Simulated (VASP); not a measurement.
# ZnP (Pm-3m) in VASP: reference runs

Aim: a first look at ZnP with PBE, on the cell as given.

Program: VASP 6.6.1. These are calculated values, not measurements. Logs are shortened: lines on timing, memory, paths and dates and some standing lists are left out, and cuts for length are marked.

## Step 1: Starting point

Symmetry: Pm-3m, No. 221, cubic system. The conventional cell has a = 3.419 Å, b = 3.419 Å, c = 3.419 Å, α = 90.00°, β = 90.00°, γ = 90.00°. Around Zn (site symmetry m-3m) lie 8 P at 2.96 Å. Around P (site symmetry m-3m) lie 8 Zn at 2.96 Å.

The cell was built by a generator and needn't be a form met in nature.

## Step 2: Single point, PBE

File INCAR:

```
PREC = Accurate ; ENCUT = 520
EDIFF = 1E-7 ; ISMEAR = -1
SIGMA = 0.05 ; LREAL = False
LASPH = True ; NELM = 60
ALGO = Normal ; ISIF = 2
LWAVE = False ; LCHARG = False
GGA = PE ; NBANDS = 16
```

File KPOINTS:

```
Automatic mesh
0
Gamma
  8 8 8
```

File POSCAR:

```
ZnP
1.0
    3.4193851600      0.0000000000      0.0000000000
    0.0000000000      3.4193851600      0.0000000000
    0.0000000000      0.0000000000      3.4193851600
Zn P
1 1
Direct
    0.0000000000      0.0000000000      0.0000000000
    0.5000000000      0.5000000000      0.5000000000
```

Potentials or basis: VASP PAW PBE potentials, release 64 (Zn, P).

Launch:

```sh
$ cat potpaw_PBE.64/Zn/POTCAR potpaw_PBE.64/P/POTCAR > POTCAR
$ mpirun -np 1 vasp_std > vasp.out
```

OUTCAR:

```text
PREC = Accurate
   ENCUT = 520
   EDIFF = 1E-7
   ISMEAR = -1
   LREAL = False
   LASPH = True
   NELM = 60
   ISIF = 2
   GGA = PE

 ion  position               nearest neighbor table
   1  0.000  0.000  0.000-   2 2.96   2 2.96   2 2.96   2 2.96   2 2.96   2 2.96   2 2.96   2 2.96

   2  0.500  0.500  0.500-   1 2.96   1 2.96   1 2.96   1 2.96   1 2.96   1 2.96   1 2.96   1 2.96

  LATTYP: Found a simple cubic cell.
 ALAT       =     3.4193851600

  Lattice vectors:

 A1 = (   3.4193851600,   0.0000000000,   0.0000000000)
 A2 = (   0.0000000000,   3.4193851600,   0.0000000000)
 A3 = (   0.0000000000,   0.0000000000,   3.4193851600)

Analysis of symmetry for initial positions (statically):
=====================================================================
 Subroutine PRICEL returns:
 Original cell was already a primitive cell.

 Routine SETGRP: Setting up the symmetry group for a
 simple cubic supercell.

 Subroutine GETGRP returns: Found 48 space group operations
 (whereof 48 operations were pure point group operations)
 out of a pool of 48 trial point group operations.

The static configuration has the point symmetry O_h .

Analysis of symmetry for dynamics (positions and initial velocities):
=====================================================================
 Subroutine PRICEL returns:
 Original cell was already a primitive cell.

 Routine SETGRP: Setting up the symmetry group for a
 simple cubic supercell.

 Subroutine GETGRP returns: Found 48 space group operations
 (whereof 48 operations were pure point group operations)
 out of a pool of 48 trial point group operations.

The dynamic configuration has the point symmetry O_h .

 Subroutine INISYM returns: Found 48 space group operations
 (whereof 48 operations are pure point group operations),
 and found     1 'primitive' translations

----------------------------------------------------------------------------------------

                                     Primitive cell

  volume of cell :      39.9801

  direct lattice vectors                    reciprocal lattice vectors
     3.419385160  0.000000000  0.000000000     0.292450237  0.000000000  0.000000000
     0.000000000  3.419385160  0.000000000     0.000000000  0.292450237  0.000000000
     0.000000000  0.000000000  3.419385160     0.000000000  0.000000000  0.292450237

  length of vectors
     3.419385160  3.419385160  3.419385160     0.292450237  0.292450237  0.292450237

  position of ions in fractional coordinates (direct lattice)
     0.000000000  0.000000000  0.000000000
     0.500000000  0.500000000  0.500000000

  ion indices of the primitive-cell ions
   primitive index   ion index
                 1           1
                 2           2

----------------------------------------------------------------------------------------

 KPOINTS: Automatic mesh

Automatic generation of k-mesh.
 Grid dimensions read from file:
 generate k-points for:    8    8    8

 Generating k-lattice:

  Cartesian coordinates                     Fractional coordinates (reciprocal lattice)
     0.036556280  0.000000000  0.000000000     0.125000000  0.000000000  0.000000000
     0.000000000  0.036556280  0.000000000     0.000000000  0.125000000  0.000000000
     0.000000000  0.000000000  0.036556280     0.000000000  0.000000000  0.125000000

  Length of vectors
     0.036556280  0.036556280  0.036556280

  Shift w.r.t. Gamma in fractional coordinates (k-lattice)
     0.000000000  0.000000000  0.000000000

 Subroutine IBZKPT returns following result:
 ===========================================

 Found     35 irreducible k-points:

 Following reciprocal coordinates:
            Coordinates               Weight
  0.000000  0.000000  0.000000      1.000000
  0.125000  0.000000  0.000000      6.000000
  0.250000  0.000000  0.000000      6.000000
  0.375000  0.000000  0.000000      6.000000
  0.500000  0.000000  0.000000      3.000000
  0.125000  0.125000  0.000000     12.000000
[... 16 lines left out ...]
  0.375000  0.375000  0.125000     24.000000
  0.500000  0.375000  0.125000     24.000000
 [... further k-points ...]
   k-points           NKPTS =     35   k-points in BZ     NKDIM =     35   number of bands    NBANDS=     16
   number of dos      NEDOS =    301   number of ions     NIONS =      2
   total plane-waves  NPLWV =  21952
   dimension x,y,z NGX =    28 NGY =   28 NGZ =   28
   dimension x,y,z NGXF=    56 NGYF=   56 NGZF=   56
   ions per type =               1   1
   NGX,Y,Z   is equivalent  to a cutoff of  13.61, 13.61, 13.61 a.u.
   NGXF,Y,Z  is equivalent  to a cutoff of  27.23, 27.23, 27.23 a.u.
 SYSTEM =  unknown system
   PREC   = accura    normal or accurate (medium, high low for compatibility)
   ISTART =      0    job   : 0-new  1-cont  2-samecut
   ICHARG =      2    charge: 1-file 2-atom 10-const
   ISPIN  =      1    spin polarized calculation?
   LNONCOLLINEAR =      F non collinear calculations
   LSORBIT =      F    spin-orbit coupling
   LASPH  =      T    aspherical Exc in radial PAW
   ENCUT  =  520.0 eV  38.22 Ry    6.18 a.u.   6.36  6.36  6.36*2*pi/ulx,y,z
   NELM   =     60;   NELMIN=  2; NELMDL= -5     # of ELM steps
   EDIFF  = 0.1E-06   stopping-criterion for ELM
   LREAL  =      F    real-space projection
   EDIFFG = 0.1E-05   stopping-criterion for IOM
   NSW    =      0    number of steps for IOM
   IBRION =     -1    ionic relax: 0-MD 1-quasi-New 2-CG
   NFREE  =      0    steps in history (QN), initial steepest desc. (CG)
   ISIF   =      2    stress and relaxation
   ISYM   =      2    0-nonsym 1-usesym 2-fastsym
   POTIM  = 0.5000    time-step for ionic-motion
   TEBEG  =    0.0;   TEEND  =   0.0 temperature during run
   PSTRESS=    0.0 pullay stress
   NELECT =      17.0000    total number of electrons
   NUPDOWN=      -1.0000    fix difference up-down
   EMIN   =  10.00;   EMAX   =-10.00  energy-range for DOS
   EFERMI =   0.00;   METHOD = LEGACY
   ISMEAR =    -1;   SIGMA  =   0.05  broadening in eV -4-tet -1-fermi 0-gaus
   EFERMI_NEDOS =   21; number of points for ismear=-14 and -15
   IALGO  =     38    algorithm
   IMIX   =      4    mixing-type and parameters
     AMIX     =   0.40;   BMIX     =  1.00
     AMIX_MAG =   1.60;   BMIX_MAG =  1.00
  volume/ion in A,a.u.               =      19.99       134.90
  Fermi-wavevector in a.u.,A,eV,Ry     =   1.231052  2.326351 20.619485  1.515489
  Thomas-Fermi vector in A             =   2.365877
   LORBIT       =      0    0 simple, 1 ext, 2 COOP (PROOUT), +10 PAW based schemes
   GGA     = PE    functional components
   LHFCALC =     F    Hartree Fock is set to
   AEXX    =    0.0000 exact exchange contribution
   IVDW    =     0    specifies the selected vdW correction
   LEPSILON=     F    determine dielectric tensor
   LRPA    =     F    only Hartree local field effects (RPA)
 non-spin polarized calculation
  energy-cutoff  :      520.00
  volume of cell :       39.98
 maximum number of plane-waves:      1108
 NGX is ok and might be reduce to    28
   NGX = 13   NGY = 13   NGZ = 13

 number of electron      16.9999993 magnetization

 Free energy of the ion-electron system (eV)
  ---------------------------------------------------
  ext. energy  EPLUGINS =         0.00000000
  ---------------------------------------------------
  free energy    TOTEN  =        -5.24852426 eV

  energy without entropy =       -5.23980778  energy(sigma->0) =       -5.24416602

 E-fermi :   3.3820     XC(G=0): -10.1394

 val. band max:        3.3814710548   @ k =   0.1250   0.0000   0.0000
 cond. band min:       3.5010601411   @ k =   0.3750   0.3750   0.1250
 fundamental gap:      0.1195890862
 Fermi energy:         3.3819979045

 k-point     1 :       0.0000    0.0000    0.0000
  band No.  band energies     occupation
      1      -8.3256      2.00000
      2      -3.4974      2.00000
      3      -3.4974      2.00000
      4      -3.2600      2.00000
      5      -3.2600      2.00000
      6      -3.2600      2.00000
[... 8 lines left out ...]
     15      14.1484      0.00000
     16      16.9820      0.00000

 k-point     2 :       0.1250    0.0000    0.0000
  band No.  band energies     occupation
      1      -8.1723      2.00000
      2      -3.4919      2.00000
      3      -3.4811      2.00000
      4      -3.2789      2.00000
      5      -3.2789      2.00000
      6      -3.2582      2.00000
[... 8 lines left out ...]
     15      13.5103      0.00000
     16      17.0639      0.00000

 k-point     3 :       0.2500    0.0000    0.0000
  band No.  band energies     occupation
      1      -7.7405      2.00000
      2      -3.4786      2.00000
      3      -3.4611      2.00000
      4      -3.3233      2.00000
      5      -3.3233      2.00000
      6      -3.2539      2.00000
[... 8 lines left out ...]
     15      13.7990      0.00000
     16      16.4413      0.00000

 k-point     4 :       0.3750    0.0000    0.0000
  band No.  band energies     occupation
      1      -7.1597      2.00000
      2      -3.5381      2.00000
      3      -3.4652      2.00000
      4      -3.3662      2.00000
      5      -3.3662      2.00000
      6      -3.2495      2.00000
[... 8 lines left out ...]
     15      14.7402      0.00000
     16      16.5978      0.00000
[... 324 lines left out ...]
 k-point    22 :       0.5000    0.2500    0.1250
  band No.  band energies     occupation
      1      -6.3316      2.00000
      2      -3.4371      2.00000
      3      -3.4278      2.00000
      4      -3.3582      2.00000
      5      -3.2852      2.00000
      6      -3.2009      2.00000
[... 8 lines left out ...]
     15      14.5891      0.00000
     16      15.4261      0.00000

 k-point    23 :       0.3750    0.3750    0.1250
  band No.  band energies     occupation
      1      -6.1950      2.00000
      2      -3.4367      2.00000
      3      -3.3765      2.00000
      4      -3.3707      2.00000
      5      -3.2294      2.00000
      6      -3.1506      2.00000
[... 8 lines left out ...]
     15      15.2764      0.00000
     16      15.3227      0.00000

 k-point    24 :       0.5000    0.3750    0.1250
  band No.  band energies     occupation
      1      -6.0055      2.00000
      2      -3.4064      2.00000
      3      -3.4035      2.00000
      4      -3.3633      2.00000
      5      -3.2015      2.00000
      6      -3.0648      2.00000
[... 8 lines left out ...]
     15      15.0659      0.00000
     16      15.4228      0.00000

 [... further k-points ...]
[... 5 lines left out ...]
  --------------------------------------------------------------------------------------
  -------------------------------------------------------------------------------------
  Total       -2.9415333     -2.9415333     -2.9415333      0.0000000      0.0000000      0.0000000
  in kB     -117.8800419   -117.8800419   -117.8800419      0.0000000      0.0000000      0.0000000
  external PRESSURE =    -117.8800419 kB  Pullay stress =       0.0000000 kB

 VOLUME and BASIS-vectors are now :
 -----------------------------------------------------------------------------
  energy-cutoff  :      520.00
  volume of cell :       39.98
      direct lattice vectors                 reciprocal lattice vectors
     3.419385160  0.000000000  0.000000000     0.292450237  0.000000000  0.000000000
     0.000000000  3.419385160  0.000000000     0.000000000  0.292450237  0.000000000
     0.000000000  0.000000000  3.419385160     0.000000000  0.000000000  0.292450237

 POSITION                                       TOTAL-FORCE (eV/Angst)
 -----------------------------------------------------------------------------------
      0.00000      0.00000      0.00000         0.000000      0.000000      0.000000
      1.70969      1.70969      1.70969         0.000000      0.000000      0.000000
 -----------------------------------------------------------------------------------
    total drift:                               -0.000000      0.000000     -0.000000

  FREE ENERGIE OF THE ION-ELECTRON SYSTEM (eV)
  ---------------------------------------------------
  free  energy   TOTEN  =        -5.2485242616 eV

  energy  without entropy=       -5.2398077846  energy(sigma->0) =       -5.24416602
```

Wall time 11 s (1 thread of Intel Xeon 6975P-C (Granite Rapids), shared host); peak memory 0.16 GiB.

What came out:

| Property | Result |
| --- | --- |
| Free energy | -5.2485 eV |
| Pressure | -11.8 GPa |
| Band gap on the k mesh | none (metal or under the smearing width) |
